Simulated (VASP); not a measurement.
VASP runs on Ag₂LaGe₂ (space group I4/mmm) share one base input (PBE GGA, plane waves, VASP's PBE PAW potentials (set 64)) and change the settings named in each case.

**INCAR**
```
# general
SYSTEM   =  La(AgGe)2
PREC     =  Accurate
ENCUT    =  400
LREAL    =  .FALSE.
LASPH    =  .TRUE.

# electronic loop
EDIFF    =  1E-6
NELM     =  100
ALGO     =  Normal
LMAXMIX  =  6

# smearing
ISMEAR   =  1
SIGMA    =  0.1

# functional
GGA      =  PE

# ions
ISIF     =  2

# output
LWAVE    =  .FALSE.
LCHARG   =  .FALSE.
```

### KPOINTS
```
Automatic mesh
0
Gamma
9 9 9
0 0 0
```

**POSCAR**
```
La(AgGe)2
6.2934460
 -0.3469093085   0.3469093085   0.8713827051
  0.3469093085  -0.3469093085   0.8713827051
  0.3469093085   0.3469093085  -0.8713827051
La Ag Ge
1 2 2
Cartesian
  0.0000000000   0.0000000000   0.0000000000
  0.0000000000   0.3469093085   0.4356913526
  0.3469093085   0.0000000000   0.4356913526
  0.0000000000  -0.0000000000   0.6764369663
  0.0000000000  -0.0000000000   1.0663284439
```

POTCAR, in this order: La Ag Ge_d (PBE.64 set). Program: vasp_std.

```csv
change,E(σ→0) (eV/atom),pressure (GPa),largest force (eV/Å)
base run,-4.3474,1.23,0.036
IVDW = 12,-4.8028,?,?
GGA = 91,-4.3786,1.43,0.025
GGA = RE,-3.9842,?,?
IVDW = 13,-4.7699,-1.86,0.030
```

Q: Complete the blanks.

A: 
- IVDW = 12, pressure (GPa): -2.34
- IVDW = 12, largest force (eV/Å): 0.034
- GGA = RE, pressure (GPa): 3.02
- GGA = RE, largest force (eV/Å): 0.026

Energies of different potentials or functionals have different zeros.

Left out are runs that ran out of time, are held back, or changed the cell or the kind of run, fixed moments of cells without a moment, rows past the twelfth, gaps on odd meshes, pressures of charged cells and columns that move by less than the noise.

The structure comes from a computed database's Ag2LaGe2 entry (I4/mmm); how it stands against other phases isn't given here. The cell was not relaxed at this level. The electron count is odd and the run is not spin-polarised, which forces a metal.
